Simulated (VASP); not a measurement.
# TiSb (P4/nmm) in VASP: single point with PBEsol

Aim: the single point of TiSb with PBEsol.

All numbers are computed with VASP 6.6.1; they aren't measurements. Logs are shortened: lines on timing, memory, paths and dates and some standing lists are left out, and cuts for length are marked.

## (1) The cell of the first run

It takes space group P4/nmm (No. 129, tetragonal). Conventional cell: a = 4.436 Å, b = 4.436 Å, c = 5.458 Å, α = 90.00°, β = 90.00°, γ = 90.00°. Ti (site symmetry -4m2) has 4 Sb at 2.71 Å and 4 Ti at 3.14 Å within 3.6 Å. Within 3.6 Å of Sb (site symmetry 4mm) lie 4 Ti at 2.71 Å.

## (2) Single point, PBEsol

Input file POSCAR:

```
TiSb
1.0
    4.4361019640      0.0000000000      0.0000000000
    0.0000000000      4.4361019640      0.0000000000
    0.0000000000      0.0000000000      5.4583484482
Ti Sb
2 2
Direct
    0.0000000000      0.0000000000      0.0000000000
    0.5000000000      0.5000000000      0.0000000000
    0.5000000000      0.0000000000      0.2850670642
    0.0000000000      0.5000000000      0.7149329358
```

Input file INCAR.step1:

```
PREC = Accurate
ENCUT = 520
EDIFF = 1E-6
ISMEAR = 0
SIGMA = 0.05
LREAL = False
LASPH = True
NELM = 60
ALGO = Normal
ISIF = 2
LWAVE = False
LCHARG = True
LMAXMIX = 4
GGA = PS
NBANDS = 25
```

Input file KPOINTS.step1:

```
regular mesh
0
Gamma
  8 8 6
```

Input file INCAR.step2:

```
PREC = Accurate
ENCUT = 520
EDIFF = 1E-6
ISMEAR = -5
SIGMA = 0.05
LREAL = False
LASPH = True
NELM = 60
ALGO = Normal
ISIF = 2
LWAVE = False
LCHARG = False
LMAXMIX = 4
GGA = PS
LORBIT = 11
NEDOS = 2001
ICHARG = 11
```

Input file KPOINTS.step2:

```
regular mesh
0
Gamma
  12 12 9
```

Potentials or basis: VASP PAW PBE potentials, release 64 (Ti_sv, Sb).

Command:

```sh
$ cat potpaw_PBE.64/Ti_sv/POTCAR potpaw_PBE.64/Sb/POTCAR > POTCAR
$ cp INCAR.step1 INCAR
$ cp KPOINTS.step1 KPOINTS
$ mpirun -np 1 vasp_std > vasp.out
$ cp INCAR.step2 INCAR
$ cp KPOINTS.step2 KPOINTS
$ mpirun -np 1 vasp_std > vasp.out
```

OUTCAR:

```text
PREC = Accurate
   ENCUT = 520
   EDIFF = 1E-6
   ISMEAR = -5
   LREAL = False
   LASPH = True
   NELM = 60
   ISIF = 2
   GGA = PS
   LORBIT = 11
   ICHARG = 11

 ion  position               nearest neighbor table
   1  0.000  0.000  0.000-   3 2.71   4 2.71   4 2.71   3 2.71
   2  0.500  0.500  0.000-   3 2.71   4 2.71   3 2.71   4 2.71
   3  0.500  0.000  0.285-   1 2.71   2 2.71   2 2.71   1 2.71
   4  0.000  0.500  0.715-   1 2.71   2 2.71   1 2.71   2 2.71

  LATTYP: Found a simple tetragonal cell.
 ALAT       =     4.4361019640
 C/A-ratio  =     1.2304380045

  Lattice vectors:

 A1 = (   4.4361019640,   0.0000000000,   0.0000000000)
 A2 = (   0.0000000000,   4.4361019640,   0.0000000000)
 A3 = (   0.0000000000,   0.0000000000,   5.4583484482)

Analysis of symmetry for initial positions (statically):
=====================================================================
 Subroutine PRICEL returns:
 Original cell was already a primitive cell.

 Routine SETGRP: Setting up the symmetry group for a
 simple tetragonal supercell.

 Subroutine GETGRP returns: Found 16 space group operations
 (whereof  8 operations were pure point group operations)
 out of a pool of 16 trial point group operations.

The static configuration has the point symmetry D_2d.
 The point group associated with its full space group is D_4h.

Analysis of symmetry for dynamics (positions and initial velocities):
=====================================================================
 Subroutine PRICEL returns:
 Original cell was already a primitive cell.

 Routine SETGRP: Setting up the symmetry group for a
 simple tetragonal supercell.

 Subroutine GETGRP returns: Found 16 space group operations
 (whereof  8 operations were pure point group operations)
 out of a pool of 16 trial point group operations.

The dynamic configuration has the point symmetry D_2d.
 The point group associated with its full space group is D_4h.

 Subroutine INISYM returns: Found 16 space group operations
 (whereof  8 operations are pure point group operations),
 and found     1 'primitive' translations

----------------------------------------------------------------------------------------

                                     Primitive cell

  volume of cell :     107.4148

  direct lattice vectors                    reciprocal lattice vectors
     4.436101964  0.000000000  0.000000000     0.225423132  0.000000000  0.000000000
     0.000000000  4.436101964  0.000000000     0.000000000  0.225423132  0.000000000
     0.000000000  0.000000000  5.458348448     0.000000000  0.000000000  0.183205600

  length of vectors
     4.436101964  4.436101964  5.458348448     0.225423132  0.225423132  0.183205600

  position of ions in fractional coordinates (direct lattice)
     0.000000000  0.000000000  0.000000000
     0.500000000  0.500000000  0.000000000
     0.500000000  0.000000000  0.285067064
     0.000000000  0.500000000  0.714932936

  ion indices of the primitive-cell ions
   primitive index   ion index
                 1           1
                 2           2
                 3           3
                 4           4

----------------------------------------------------------------------------------------

 KPOINTS: regular mesh

Automatic generation of k-mesh.
 Grid dimensions read from file:
 generate k-points for:   12   12    9

 Generating k-lattice:

  Cartesian coordinates                     Fractional coordinates (reciprocal lattice)
     0.018785261  0.000000000  0.000000000     0.083333333  0.000000000  0.000000000
     0.000000000  0.018785261  0.000000000     0.000000000  0.083333333  0.000000000
     0.000000000  0.000000000  0.020356178     0.000000000  0.000000000  0.111111111

  Length of vectors
     0.018785261  0.018785261  0.020356178

  Shift w.r.t. Gamma in fractional coordinates (k-lattice)
     0.000000000  0.000000000  0.000000000

 TETIRR: Found   1950 inequivalent tetrahedra from     7776

 Subroutine IBZKPT returns following result:
 ===========================================

 Found    140 irreducible k-points:

 Following reciprocal coordinates:
            Coordinates               Weight
  0.000000  0.000000  0.000000      1.000000
  0.083333  0.000000  0.000000      4.000000
  0.166667  0.000000  0.000000      4.000000
  0.250000  0.000000  0.000000      4.000000
  0.333333  0.000000  0.000000      4.000000
  0.416667  0.000000  0.000000      4.000000
[... 16 lines left out ...]
  0.333333  0.333333  0.000000      4.000000
  0.416667  0.333333  0.000000      8.000000
 [... further k-points ...]
   k-points           NKPTS =    140   k-points in BZ     NKDIM =    140   number of bands    NBANDS=     21
   number of dos      NEDOS =   2001   number of ions     NIONS =      4
   total plane-waves  NPLWV =  54432
   dimension x,y,z NGX =    36 NGY =   36 NGZ =   42
   dimension x,y,z NGXF=    72 NGYF=   72 NGZF=   84
   ions per type =               2   2
   NGX,Y,Z   is equivalent  to a cutoff of  13.49, 13.49, 12.79 a.u.
   NGXF,Y,Z  is equivalent  to a cutoff of  26.98, 26.98, 25.58 a.u.
 SYSTEM =  unknown system
   PREC   = accura    normal or accurate (medium, high low for compatibility)
   ISTART =      0    job   : 0-new  1-cont  2-samecut
   ICHARG =     11    charge: 1-file 2-atom 10-const
   ISPIN  =      1    spin polarized calculation?
   LNONCOLLINEAR =      F non collinear calculations
   LSORBIT =      F    spin-orbit coupling
   LASPH  =      T    aspherical Exc in radial PAW
   ENCUT  =  520.0 eV  38.22 Ry    6.18 a.u.   8.25  8.25 10.15*2*pi/ulx,y,z
   NELM   =     60;   NELMIN=  2; NELMDL=  0     # of ELM steps
   EDIFF  = 0.1E-05   stopping-criterion for ELM
   LREAL  =      F    real-space projection
   EDIFFG = 0.1E-04   stopping-criterion for IOM
   NSW    =      0    number of steps for IOM
   IBRION =     -1    ionic relax: 0-MD 1-quasi-New 2-CG
   NFREE  =      0    steps in history (QN), initial steepest desc. (CG)
   ISIF   =      2    stress and relaxation
   ISYM   =      2    0-nonsym 1-usesym 2-fastsym
   POTIM  = 0.5000    time-step for ionic-motion
   TEBEG  =    0.0;   TEEND  =   0.0 temperature during run
   PSTRESS=    0.0 pullay stress
   NELECT =      34.0000    total number of electrons
   NUPDOWN=      -1.0000    fix difference up-down
   EMIN   =  10.00;   EMAX   =-10.00  energy-range for DOS
   EFERMI =   0.00;   METHOD = LEGACY
   ISMEAR =    -5;   SIGMA  =   0.05  broadening in eV -4-tet -1-fermi 0-gaus
   EFERMI_NEDOS =   21; number of points for ismear=-14 and -15
   IALGO  =     38    algorithm
   IMIX   =      4    mixing-type and parameters
     AMIX     =   0.40;   BMIX     =  1.00
     AMIX_MAG =   1.60;   BMIX_MAG =  1.00
  volume/ion in A,a.u.               =      26.85       181.22
  Fermi-wavevector in a.u.,A,eV,Ry     =   1.115697  2.108362 16.936266  1.244780
  Thomas-Fermi vector in A             =   2.252304
   LORBIT       =     11    0 simple, 1 ext, 2 COOP (PROOUT), +10 PAW based schemes
   GGA     = PS    functional components
   LHFCALC =     F    Hartree Fock is set to
   AEXX    =    0.0000 exact exchange contribution
   IVDW    =     0    specifies the selected vdW correction
   LEPSILON=     F    determine dielectric tensor
   LRPA    =     F    only Hartree local field effects (RPA)
 non-spin polarized calculation
 Fermi weights with tetrahedron method with Bloechl corrections
  energy-cutoff  :      520.00
  volume of cell :      107.41
 maximum number of plane-waves:      2928
 NGX is ok and might be reduce to    36

 number of electron      33.9999995 magnetization

 Free energy of the ion-electron system (eV)
  ---------------------------------------------------
  ext. energy  EPLUGINS =         0.00000000
  ---------------------------------------------------
  free energy    TOTEN  =       -25.43473746 eV

  energy without entropy =      -25.43473746  energy(sigma->0) =      -25.43473746

 E-fermi :   5.6976     XC(G=0):  -9.7202

 val. band max:        5.7115965953   @ k =   0.5000   0.3333   0.3333
 cond. band min:       5.6821968598   @ k =   0.4167   0.1667   0.0000
 fundamental gap:     -0.0293997354
 Fermi energy:         5.6975907025

 k-point     1 :       0.0000    0.0000    0.0000
  band No.  band energies     occupation
      1     -51.1975      2.00000
      2     -51.1638      2.00000
      3     -27.7701      2.00000
      4     -27.7261      2.00000
      5     -27.5207      2.00000
      6     -27.5207      2.00000
[... 13 lines left out ...]
     20       7.1868      0.00000
     21       7.2613      0.00000

 k-point     2 :       0.0833    0.0000    0.0000
  band No.  band energies     occupation
      1     -51.1969      2.00000
      2     -51.1643      2.00000
      3     -27.7694      2.00000
      4     -27.7268      2.00000
      5     -27.5185      2.00000
      6     -27.5180      2.00000
[... 13 lines left out ...]
     20       7.1561      0.00000
     21       7.2327      0.00000

 k-point     3 :       0.1667    0.0000    0.0000
  band No.  band energies     occupation
      1     -51.1951      2.00000
      2     -51.1660      2.00000
      3     -27.7671      2.00000
      4     -27.7289      2.00000
      5     -27.5119      2.00000
      6     -27.5102      2.00000
[... 13 lines left out ...]
     20       7.1066      0.00000
     21       7.1416      0.00000

 k-point     4 :       0.2500    0.0000    0.0000
  band No.  band energies     occupation
      1     -51.1924      2.00000
      2     -51.1686      2.00000
      3     -27.7634      2.00000
      4     -27.7322      2.00000
      5     -27.5012      2.00000
      6     -27.4977      2.00000
[... 13 lines left out ...]
     20       6.9785      0.00000
     21       6.9989      0.00000

 k-point     5 :       0.3333    0.0000    0.0000
  band No.  band energies     occupation
      1     -51.1889      2.00000
      2     -51.1720      2.00000
      3     -27.7586      2.00000
      4     -27.7365      2.00000
      5     -27.4866      2.00000
      6     -27.4814      2.00000
[... 13 lines left out ...]
     20       6.7329      0.00000
     21       6.8031      0.00000

 k-point     6 :       0.4167    0.0000    0.0000
  band No.  band energies     occupation
      1     -51.1848      2.00000
      2     -51.1760      2.00000
      3     -27.7532      2.00000
      4     -27.7417      2.00000
      5     -27.4690      2.00000
      6     -27.4624      2.00000
[... 13 lines left out ...]
     20       6.5223      0.00000
     21       6.5932      0.00000

 k-point     7 :       0.5000    0.0000    0.0000
  band No.  band energies     occupation
      1     -51.1804      2.00000
      2     -51.1804      2.00000
      3     -27.7474      2.00000
      4     -27.7474      2.00000
      5     -27.4491      2.00000
      6     -27.4491      2.00000
[... 13 lines left out ...]
     20       6.2736      0.00000
     21       6.6775      0.00000
[... 291 lines left out ...]
      1     -51.1863      2.00000
      2     -51.1744      2.00000
      3     -27.7550      2.00000
      4     -27.7394      2.00000
      5     -27.5360      2.00000
      6     -27.4808      2.00000
[... 13 lines left out ...]
     20       6.3931      0.00000
     21       6.9531      0.00000

 k-point    21 :       0.4167    0.2500    0.0000
  band No.  band energies     occupation
      1     -51.1834      2.00000
      2     -51.1772      2.00000
      3     -27.7511      2.00000
      4     -27.7430      2.00000
      5     -27.5305      2.00000
      6     -27.5019      2.00000
[... 13 lines left out ...]
     20       6.2142      0.00000
     21       6.8496      0.00000

 k-point    22 :       0.5000    0.2500    0.0000
  band No.  band energies     occupation
      1     -51.1803      2.00000
      2     -51.1803      2.00000
      3     -27.7470      2.00000
      4     -27.7470      2.00000
      5     -27.5189      2.00000
      6     -27.5189      2.00000
[... 13 lines left out ...]
     20       6.0770      0.00000
     21       6.8725      0.00000

 k-point    23 :       0.3333    0.3333    0.0000
  band No.  band energies     occupation
      1     -51.1845      2.00000
      2     -51.1761      2.00000
      3     -27.7525      2.00000
      4     -27.7414      2.00000
      5     -27.5426      2.00000
      6     -27.5037      2.00000
[... 13 lines left out ...]
     20       6.1677      0.00000
     21       6.9549      0.00000

 k-point    24 :       0.4167    0.3333    0.0000
  band No.  band energies     occupation
      1     -51.1824      2.00000
      2     -51.1780      2.00000
      3     -27.7497      2.00000
      4     -27.7439      2.00000
      5     -27.5426      2.00000
      6     -27.5224      2.00000
[... 13 lines left out ...]
     20       6.0044      0.00000
     21       6.9023      0.00000

 [... further k-points ...]

------------------------ aborting loop because EDIFF is reached ----------------------------------------

  FORCE on cell =-STRESS in cart. coord.  units (eV):
  Direction    XX          YY          ZZ          XY          YZ          ZX
  --------------------------------------------------------------------------------------
  -------------------------------------------------------------------------------------
  Total        0.0631544      0.0631544     -0.0901556      0.0000000      0.0000000      0.0000000
  in kB        0.9419981      0.9419981     -1.3447416      0.0000000      0.0000000      0.0000000
  external PRESSURE =       0.1797515 kB  Pullay stress =       0.0000000 kB

 VOLUME and BASIS-vectors are now :
 -----------------------------------------------------------------------------
  energy-cutoff  :      520.00
  volume of cell :      107.41
      direct lattice vectors                 reciprocal lattice vectors
     4.436101964  0.000000000  0.000000000     0.225423132  0.000000000  0.000000000
     0.000000000  4.436101964  0.000000000     0.000000000  0.225423132  0.000000000
     0.000000000  0.000000000  5.458348448     0.000000000  0.000000000  0.183205600

 POSITION                                       TOTAL-FORCE (eV/Angst)
 -----------------------------------------------------------------------------------
      0.00000      0.00000      0.00000        -0.000000     -0.000000      0.000000
      2.21805      2.21805      0.00000        -0.000000      0.000000      0.000000
      2.21805      0.00000      1.55600         0.000000     -0.000000      0.023965
      0.00000      2.21805      3.90235        -0.000000     -0.000000     -0.023965
 -----------------------------------------------------------------------------------
    total drift:                               -0.000000      0.000000      0.000000

  FREE ENERGIE OF THE ION-ELECTRON SYSTEM (eV)
  ---------------------------------------------------
  free  energy   TOTEN  =       -25.4347374599 eV

  energy  without entropy=      -25.4347374599  energy(sigma->0) =      -25.43473746

 total charge

# of ion       s       p       d       tot
------------------------------------------
    1        2.194   6.111   1.885  10.190
    2        2.194   6.111   1.885  10.190
    3        1.152   1.366   0.033   2.551
    4        1.152   1.366   0.033   2.551
--------------------------------------------------
tot          6.691  14.955   3.836  25.481
```

It took 11 min on 1 thread of Oxide Virtual Turin-like, shared host; peak memory 0.4 GiB.

What came out:

| Quantity | Value |
| --- | --- |
| Valence electrons inside the program's atomic spheres | Ti 10.19; Sb 2.55 |

Caveat: the PAW data sets were made with another functional, which shifts forces and pressure a little; spin-orbit coupling is left out, which moves the levels of the heavy elements.
